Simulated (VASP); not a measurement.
Output of a VASP run:

File OSZICAR:
```
       N       E                     dE             d eps       ncg     rms          rms(c)
DAV:   1     0.137974164680E+03    0.13797E+03   -0.11889E+04  1152   0.161E+03
DAV:   2    -0.425305316896E+02   -0.18050E+03   -0.17625E+03  1356   0.349E+02
DAV:   3    -0.564592845611E+02   -0.13929E+02   -0.13797E+02  1380   0.978E+01
DAV:   4    -0.569060485589E+02   -0.44676E+00   -0.44565E+00  1806   0.164E+01
DAV:   5    -0.569127031485E+02   -0.66546E-02   -0.66525E-02  1484   0.176E+00    0.644E+00
DAV:   6    -0.531523143558E+02    0.37604E+01   -0.16573E+00  1922   0.158E+01    0.376E+00
DAV:   7    -0.510182816599E+02    0.21340E+01   -0.13464E+00  1278   0.990E+00    0.127E+00
DAV:   8    -0.516720910382E+02   -0.65381E+00   -0.11449E+00  1234   0.802E+00    0.754E-01
DAV:   9    -0.520914404081E+02   -0.41935E+00   -0.40637E-01  1212   0.471E+00    0.495E-01
DAV:  10    -0.521053106138E+02   -0.13870E-01   -0.44595E-02  1338   0.155E+00    0.314E-01
DAV:  11    -0.520985579450E+02    0.67527E-02   -0.18161E-02  1224   0.102E+00    0.758E-02
DAV:  12    -0.521119275370E+02   -0.13370E-01   -0.10827E-02  1212   0.814E-01    0.401E-02
DAV:  13    -0.521119629009E+02   -0.35364E-04   -0.44319E-04  1678   0.161E-01    0.211E-02
DAV:  14    -0.521119075841E+02    0.55317E-04   -0.26932E-04  1236   0.147E-01    0.621E-03
DAV:  15    -0.521120246947E+02   -0.11711E-03   -0.12375E-04  1236   0.105E-01    0.276E-03
DAV:  16    -0.521120157949E+02    0.88998E-05   -0.13444E-05  1332   0.336E-02    0.223E-03
DAV:  17    -0.521120188787E+02   -0.30838E-05   -0.11051E-06  1638   0.877E-03    0.837E-04
DAV:  18    -0.521120180326E+02    0.84611E-06   -0.10577E-06  1246   0.953E-03    0.380E-04
DAV:  19    -0.521120196146E+02   -0.15820E-05   -0.11256E-07  1028   0.298E-03    0.202E-04
DAV:  20    -0.521120190369E+02    0.57776E-06   -0.39525E-08   718   0.181E-03    0.648E-05
DAV:  21    -0.521120190108E+02    0.26062E-07   -0.57318E-09   666   0.702E-04
   1 F= -.52112019E+02 E0= -.52112019E+02  d E =0.000000E+00
       N       E                     dE             ncg
       N       E                     dE             ncg
```

### OUTCAR
```
------------------------ aborting loop because EDIFF is reached ----------------------------------------
  FORCE on cell =-STRESS in cart. coord.  units (eV):
  Direction    XX          YY          ZZ          XY          YZ          ZX
  --------------------------------------------------------------------------------------
  Total       -0.0271223     -0.0271223      0.0907163      0.0000000      0.0000000      0.0000000
  in kB       -0.5215494     -0.5215496      1.7444322      0.0000000      0.0000000      0.0000000
  external PRESSURE =       0.2337777 kB  Pullay stress =       0.0000000 kB
  volume of cell :       83.32
      direct lattice vectors                 reciprocal lattice vectors
     4.279973540  0.000000000  0.000000000     0.233646304  0.134895740  0.000000000
    -2.139986770  3.706566258  0.000000000     0.000000000  0.269791481  0.000000000
     0.000000000  0.000000000  5.252051399     0.000000000  0.000000000  0.190401792
 POSITION                                       TOTAL-FORCE (eV/Angst)
 -----------------------------------------------------------------------------------
      0.00000      0.00000      0.00279         0.000000     -0.000000      0.009017
      2.13999      1.23552      2.84916        -0.000000      0.000000     -0.008842
     -0.00000      2.47105      2.40946         0.000000     -0.000000     -0.003330
      2.13999      1.23552      4.57936         0.000000     -0.000000      0.003155
 -----------------------------------------------------------------------------------
    total drift:                               -0.000964      0.000556      0.005659
  FREE ENERGIE OF THE ION-ELECTRON SYSTEM (eV)
  ---------------------------------------------------
  free  energy   TOTEN  =       -52.1120190108 eV

  energy  without entropy=      -52.1120190108  energy(sigma->0) =      -52.11201901

 total charge

# of ion       s       p       d       tot
------------------------------------------
    1        2.020   5.615   0.334   7.969
    2        0.857   0.834   9.978  11.669
    3        0.753   0.914   0.000   1.667
    4        0.561   0.008   0.000   0.569
--------------------------------------------------
tot          4.191   7.371  10.312  21.874

 Electric field gradients after diagonalization (V/A^2)
 (convention: |V_zz| > |V_xx| > |V_yy|)
----------------------------------------------------------------------
 ion       V_xx      V_yy      V_zz     asymmetry (V_yy - V_xx)/ V_zz
----------------------------------------------------------------------
   1     -19.750   -19.747    39.497       0.000
   2     -20.234   -20.232    40.466       0.000
   3      17.848    17.848   -35.695       0.000
   4      -1.945    -1.944     3.889       0.000
```
(Selected blocks of OUTCAR.)

File POSCAR:
```
BaGaSiH
1
    4.2799735402     0.0000000000     0.0000000000
   -2.1399867701     3.7065662575     0.0000000000
    0.0000000000     0.0000000000     5.2520513987
Ba Ga Si H
1 1 1 1
Direct
  0.0000000000   0.0000000000   0.0005307386
  0.6666670000   0.3333330000   0.5424846869
  0.3333330000   0.6666670000   0.4587662159
  0.6666670000   0.3333330000   0.8719183585
```

Write an INCAR and KPOINTS that could have produced this output.

Several could match; the one computed here: the input of the run itself, r2SCAN meta-GGA, plane waves, VASP's PBE PAW potentials (set 64).

KPOINTS:
```
Automatic mesh
0
Gamma
7 7 5
0 0 0
```

KPOINTS_OPT:
```
k-points along high-symmetry lines
6
Line-mode
Reciprocal
  0.000000   0.000000   0.000000 ! GAMMA
  0.500000   0.000000   0.000000 ! M

  0.500000   0.000000   0.000000 ! M
  0.333333   0.333333   0.000000 ! K

  0.333333   0.333333   0.000000 ! K
  0.000000   0.000000   0.000000 ! GAMMA

  0.000000   0.000000   0.000000 ! GAMMA
  0.000000   0.000000   0.500000 ! A

  0.000000   0.000000   0.500000 ! A
  0.500000   0.000000   0.500000 ! L

  0.500000   0.000000   0.500000 ! L
  0.333333   0.333333   0.500000 ! H

  0.333333   0.333333   0.500000 ! H
  0.000000   0.000000   0.500000 ! A

  0.500000   0.000000   0.500000 ! L
  0.500000   0.000000   0.000000 ! M

  0.333333   0.333333   0.500000 ! H
  0.333333   0.333333   0.000000 ! K
```

INCAR:
```
SYSTEM  =  BaGaSiH
PREC  =  Accurate; ENCUT  =  400; LREAL  =  F
LASPH  =  T
EDIFF  =  1E-7; NELM  =  100; ALGO  =  Normal
LMAXMIX  =  4; LMIXTAU  =  T
ISMEAR  =  -5
METAGGA  =  R2SCAN
ISIF  =  2
LWAVE  =  F; LCHARG  =  F; LORBIT  =  11
NEDOS  =  601
LEFG  =  T
```

POTCAR, in this order: Ba_sv Ga_d Si H (PBE.64 set). Program: vasp_std.

The structure comes from a computed database's BaGaSiH entry (P3m1); how it stands against other phases isn't given here. It was relaxed first.
